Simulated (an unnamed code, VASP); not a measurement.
# Cross-check of Mo2C between VASP and the unnamed code, part 2 of 2

One calculation is typed for both programs; each brings its own data sets. How far apart do they land? The cell is taken from a series of runs on this material, whose earlier steps may have relaxed, scaled, displaced or heated it; both programs get it as it stands.

VASP 6.6.1 and the unnamed code.

So far: Set-up; VASP: zone-centre phonons, PBEsol.

### Step 3. The unnamed code: zone-centre phonons, PBEsol

Level of this step: the unnamed code beside VASP: Kohn-Sham DFT, plane waves, PBEsol (unnamed code).

The unnamed code runs on its PAW soft_1 files.

The same cell, functional, mesh and smearing now go to the unnamed code, which takes its cutoff from its data sets.

input.yaml reads:

```yaml
crystal:
  lattice:
    - [2.959898927, 0.0, 0.0]
    - [-1.4799494635, 2.5889811401, 0.0]
    - [0.0, 0.0, 28.6]
  atoms:
    - { symbol: C, position: [0.0, 0.0, 0.3496503497] }
    - { symbol: Mo, position: [0.3332806289, 0.6665612578, 0.3899748238] }
    - { symbol: Mo, position: [0.6667193711, 0.3334387422, 0.3093258755] }
  periodic: [true, true, false]
kpoints:
  mp_grid: { grid: [18, 18, 1] }
hamiltonian:
  xc: pbesol
  pseudopotentials: { kind: paw, paw: { folder: soft_1 }, xc_functional: pbe }
scf:
  occupations: { method: methfessel_paxton, width: 0.2 }
output:
  eigenvalues: true
phonons:
  method: dfpt
```

Launch:

```bash
dft run input.yaml --threads 4 --pin off --max-ram 16384MiB --backend cpu --events-out ev --progress --plain --runs-dir out
```

Numbers of over 12 decimals in the logs are rounded to 6 here.

Output:

```text
Warning: crystal.symmetry: narrowed to the stabiliser of the run's FFT grids — unitary ops 4 → 2. A phonons.method: dfpt run fills in the rows of the dynamical matrix that it does not solve by its symmetry operations, which is exact only for operations that map its FFT grids onto themselves: filled in by any other, the frequencies could depend on the order in which like atoms are typed, or, by more than the grids' own error, on where the crystal sits among the grids' points. Excluded: 2 operations. The run can therefore solve more perturbations, solve them on more k-points, or both, and cost more. [rest of the remark cut]
Engine: dft, aarch64-unknown-linux-gnu
Pseudopotentials: kind: paw
Pseudopotential: C, paw, valence charge 4, recommended cutoff 420 eV (normal), soft_1/C.paw
Pseudopotential: Mo, paw, valence charge 14, recommended cutoff 420 eV (normal), soft_1/Mo.paw
Functional definition: PBEsol
  exchange = pbesol_x
  correlation = pbesol_c
Crystal: 3 atoms, lattice volume = 219.165 Å³
Basis set: ecut = 420 eV, 4183 PW (Γ), exchange–correlation on 40×40×384 points (8 copies of the dense FFT grid, shifted against one another)
Bands: 20, of which v1, the nominal top of the filled ones, is band 16 counted from 1 (15 counted from 0)
Symmetry: 4 space group operations
k-points: 91 of 324 (irreducible under 2 space group operations, time reversal used)
Non-local potential: C, projectors of the file, l = 0: 2, l = 1: 2, l = 2: 1
Non-local potential: Mo, projectors of the file, l = 0: 3, l = 1: 2, l = 2: 2, l = 3: 1
PAW form: soft (Blöchl's): semilocal exchange-correlation on the pseudo side does not see the compensation charge
PAW frozen core: C, regenerated for the run's functional, and the local potential with it (the file was generated under x = pbe(κ = 0.804, μ = 0.219515), c = pbe(β = 0.066725))
PAW frozen core: Mo, regenerated for the run's functional, and the local potential with it (the file was generated under x = pbe(κ = 0.804, μ = 0.219515), c = pbe(β = 0.066725))
PAW one-centre angular grid: C, 110 points (default); XC on 64 Gauss nodes
PAW one-centre angular grid: Mo, 590 points (default); XC on 64 Gauss nodes
Initial density: superposition of atomic densities (neutral atoms: chi_scale 0, normalization atom)
Initial wavefunctions: pseudopotential atomic-orbital guess
Functional: x = pbesol(κ = 0.804, μ = 0.123457), c = pbesol(β = 0.046)
SCF iter   1: F=—  HF=-10044.258715 eV  |F-HF|=—  |Δ(HF+E_count)|=         —  Δρ=7.16e-2  dr2=2.21e1  ethr=3.10e-3  ⟨swp⟩=11.8  Hψ=33301  notcnv=0
automatic band count: the SCF goes on with 24 bands, as 20 were too few: they end inside the smearing window of the response
preconditioner: auto → LDOS  [metal: Δε(μ)=0.040 eV  Ē_g=9.245 eV  σ=0.200 eV  W_gap=0.17  n_scr=18 (ndim 8)  ℏωp=10.0 eV  f_vac=0.748  D(μ)=3.09/eV (n_scr^D=14)  β→1.0]
SCF iter   2: F=—  HF=-10040.159588 eV  |F-HF|=—  |Δ(HF+E_count)|=    4.10e0  S|Δr|=    0.00e0  Δρ=3.61e-2  dr2=4.97e0  ethr=3.10e-3  ⟨swp⟩=5.5  Hψ=7576  notcnv=0  defer=230
SCF iter   3: F=—  HF=-10039.199150 eV  |F-HF|=—  |Δ(HF+E_count)|=   9.60e-1  S|Δr|=    0.00e0  Δρ=8.29e-3  dr2=2.87e-1  ethr=3.10e-3  ⟨swp⟩=5.3  Hψ=7692  notcnv=0  defer=196
SCF iter   4: F=—  HF=-10039.123025 eV  |F-HF|=—  |Δ(HF+E_count)|=   7.61e-2  S|Δr|=    0.00e0  Δρ=1.97e-3  dr2=8.83e-3  ethr=8.97e-4  ⟨swp⟩=3.4  Hψ=5298  notcnv=0  defer=208
SCF iter   5: F=—  HF=-10039.124717 eV  |F-HF|=—  |Δ(HF+E_count)|=   1.69e-3  S|Δr|=    0.00e0  Δρ=5.22e-4  dr2=5.72e-4  ethr=2.76e-5  ⟨swp⟩=4.0  Hψ=4762  notcnv=0  defer=208
SCF iter   6: F=—  HF=-10039.124811 eV  |F-HF|=—  |Δ(HF+E_count)|=   9.33e-5  S|Δr|=    0.00e0  Δρ=1.48e-4  dr2=5.29e-5  ethr=1.79e-6  ⟨swp⟩=3.9  Hψ=4387  notcnv=0  defer=208
SCF iter   7: F=—  HF=-10039.124849 eV  |F-HF|=—  |Δ(HF+E_count)|=   3.78e-5  S|Δr|=    0.00e0  Δρ=4.51e-5  dr2=7.84e-6  ethr=1.65e-7  ⟨swp⟩=3.7  Hψ=4365  notcnv=0  defer=208
SCF iter   8: F=—  HF=-10039.124843 eV  |F-HF|=—  |Δ(HF+E_count)|=   5.05e-6  S|Δr|=    0.00e0  Δρ=1.25e-5  dr2=6.05e-7  ethr=2.45e-8  ⟨swp⟩=3.9  Hψ=4206  notcnv=0  defer=208
SCF iter   9: F=—  HF=-10039.124983 eV  |F-HF|=—  |Δ(HF+E_count)|=   1.39e-4  S|Δr|=    0.00e0  Δρ=4.06e-6  dr2=4.21e-8  ethr=1.89e-9  ⟨swp⟩=4.0  Hψ=4960  notcnv=0  defer=208
SCF iter  10: F=—  HF=-10039.124983 eV  |F-HF|=—  |Δ(HF+E_count)|=   1.96e-8  S|Δr|=    0.00e0  Δρ=7.06e-7  dr2=2.17e-9  ethr=1.32e-10  ⟨swp⟩=3.9  Hψ=4819  notcnv=0  defer=208
SCF iter  11: F=—  HF=-10039.124983 eV  |F-HF|=—  |Δ(HF+E_count)|=   4.50e-9  S|Δr|=    0.00e0  Δρ=2.53e-7  dr2=1.30e-10  ethr=6.78e-12  ⟨swp⟩=3.7  Hψ=4445  notcnv=0  defer=208
SCF iter  12: F=—  HF=-10039.124983 eV  |F-HF|=—  |Δ(HF+E_count)|=   1.22e-9  S|Δr|=    0.00e0  Δρ=7.85e-8  dr2=1.04e-11  ethr=1.00e-12  ⟨swp⟩=26.6  Hψ=22885  notcnv=0
SCF iter  13: F=-10039.124983 eV  HF=-10039.124983 eV  |F-HF|=7.28e-11  |Δ(HF+E_count)|=  1.64e-10  S|Δr|=    0.00e0  Δρ=1.96e-8  dr2=5.92e-13  ethr=1.00e-12  ⟨swp⟩=9.4  Hψ=11944  notcnv=0
SCF 1 converged in 13 iterations: F = -10039.124983 eV  dr2 = 5.92e-13
  greatest PAW one-centre occupation: 0.999 electrons in one spin orbital (limit 2), on the Mo atom at site 2 (counted from 0), in its partial waves of l = 0
DFPT response loops at Γ: preconditioner auto → none (partly filled bands, converged f_vac=0.755); β = 0.50; Broyden in place of MSR1
SCF converged after 13 iterations
Stability not checked: this state was not tested for a lower state beside it, because cold or Methfessel-Paxton smearing, or corrected tetrahedra, fill the levels in a way that the test cannot read (fill_not_monotonic; see scf.lower_state_search)
Free energy (F): -10039.124983 eV
Harris-Foulkes:  -10039.124983 eV  (|F-HF|=7.28e-11)
Internal energy: -10039.125444 eV  (E = F + TS)
E sigma→0 (E₀):  -10039.125098 eV
Entropy (-TS):   0.000461 eV (0.154 meV/atom)
Fermi energy:    -4.952540 eV
--- Per-component energies (eV) ---
  E_band       = -899.373381
  E_kinetic    = 930.826366
  E_local      = -71861.740678  (includes V_loc(G=0)·N_el)
  E_nonlocal   = 325.215172
  E_hartree    = 35264.935344
  E_xc         = -395.600366
  E_vxc        = -494.182922  (∫ρ·V_xc dr)
  E_paw        = -6404.715467  (= ΣΔE_a)
  E_vpaw       = -329.362059  (= ΣTr[D̂ρ^β])
  E_aug_tail   = 0.000124  (compensation charges beyond the density's cutoff)
  E_ewald      = 32101.514361
  E_core_change = 0.439700  (= ΣΔE_core)
  E_smearing   = 0.000461  (= −TS)
  E_closure    = 0.000000  (closes the sum)
  Σ components = -10039.124983   (vs F -10039.124983, Δ=0.00e0)
--- Band table (eV; the first three rows and the last of 91) ---
  k-point 0: bands = [... 12 lower, -7.0044, -6.4804, -6.3331, -5.6874, -5.6293, -4.8129, -4.7673, -3.6718, ... 4 higher]
  k-point 1: bands = [... 12 lower, -6.9950, -6.6359, -6.2671, -5.7391, -5.5778, -4.8203, -4.8014, -3.6016, ... 4 higher]
  k-point 2: bands = [... 12 lower, -7.1076, -6.8319, -6.0783, -6.0023, -5.4648, -4.8382, -4.7031, -3.3939, ... 4 higher]
  k-point 90: bands = [... 12 lower, -7.7473, -7.0026, -6.2300, -5.1479, -4.1095, -3.2303, -2.4579, -2.2914, ... 4 higher]
  ° read free of the cell's end (the report's vacuum.weakly_bound_levels)
--- Phonons (Γ-DFPT): 9 representative perturbations + reference, on 91 of 324 k-points (Σ response iterations 46) ---
  ASR residual: 1.874e-5 → 0.000e0 eV/Å²; symmetrization residual: 7.399e-6 eV/Å²
  The last average, over the group as it would stand without the narrowing to the FFT grids, took up to 1.005e-6 eV/Å² of the zone centre's force constants
  ASR residual per site (eV/Å²): 1.00e-5 1.74e-5 1.87e-5
  Γ frequencies (cm⁻¹): 0.00 0.00 0.00 161.67 168.36 231.27 637.87 656.47 665.17
  non-analytic LO–TO correction: not included (Born effective charges unavailable; polar crystals: no LO–TO splitting at Γ)
```

Run time: 1.8 min. Hardware: 4 threads of Arm Neoverse V2, shared host; peak memory 1.5 GiB.

Reading the cycles: dr2 is the Hartree energy of the density residual (eV), the measure of convergence; HF is the Harris–Foulkes estimate of the energy, which meets the free energy F at convergence.

### Step 4. Side by side

Known differences besides the potentials themselves: the unnamed code cuts the interaction across the vacuum, VASP repeats the sheet without a dipole correction; the cutoff is 420 eV in the unnamed code and 600 eV in VASP; the unnamed code makes its cores anew for this functional, VASP keeps those of its PBE data sets. Total energies have different zeros and are not compared.

The two programs side by side:

```
             quantity  unnamed  VASP  difference
optical mode 1 (cm⁻¹)   161.7  162.1     -0.26 %
optical mode 2 (cm⁻¹)   168.4  169.9     -0.90 %
optical mode 3 (cm⁻¹)   231.3  232.6     -0.56 %
optical mode 4 (cm⁻¹)   637.9  638.4     -0.08 %
optical mode 5 (cm⁻¹)   656.5  657.1     -0.10 %
optical mode 6 (cm⁻¹)   665.2  665.4     -0.04 %
```

Modes are paired by rising frequency, not by their patterns, so a pair may set unlike modes beside each other; they are those without the splitting of longitudinal modes. Where the cell holds vacuum, a pressure given here is an average over it and none of the material.

### Step 5. Outcome

```json
{
  "r.m.s. difference of the optical zone-centre modes, each program's sorted by frequency (zone-centre phonons, PBEsol)": "0.91 cm⁻¹",
  "difference in optical mode 2 (zone-centre phonons, PBEsol)": "-0.9 %"
}
```

**Reading.** The r.m.s. difference of the optical zone-centre modes, each program's sorted by frequency is 0.91 cm⁻¹ (zone-centre phonons, PBEsol). Among the rows given in per cent, the largest difference of the zone-centre phonons, PBEsol pair is in optical mode 2, -0.9 %. Such differences can come from data sets, numerical settings and the points named under the comparisons, not from the functional's error against experiment.

[Lines on the potential files, build, host, timing and source positions are cut from VASP's logs without a mark.]

[Logs are printed without paths, hosts, clocks, repeated set-up lines and the standing remarks that a program may print on its own settings, such as how far it seeks lower states.]

[Hosts, paths, dates, database ids (printed as entryN), source tags and the programs' standing remarks are cut or masked in the printed files.]

[VASP runs that did not converge can be left out without a line of their own.]
